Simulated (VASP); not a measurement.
Given:

```
Ir
1.0
   -0.01936     1.93611     1.93611
    1.93611    -0.01936     1.93611
    1.91675     1.91675     0.00000
Ir
1
Direct
  0.00000   0.00000   0.00000
```

Method: PBE GGA, VASP's PBE PAW potentials (set 64) (plane waves; VASP 6.6.1). Run with 480 eV cut-off, 16×16×16 Γ-centred mesh, first-order Methfessel-Paxton smearing of 0.10 eV, potentials Ir.

Question: Give the stress tensor in GPa (positive for a compressed cell).

Answer: 
```
0.52  4.82  0.00
4.82  0.52  0.00
0.00  0.00  0.26
```
The pressure is its mean diagonal, 0.43 GPa.

The compound is Ir in the fcc structure. This cell was strained or had an atom moved on purpose.
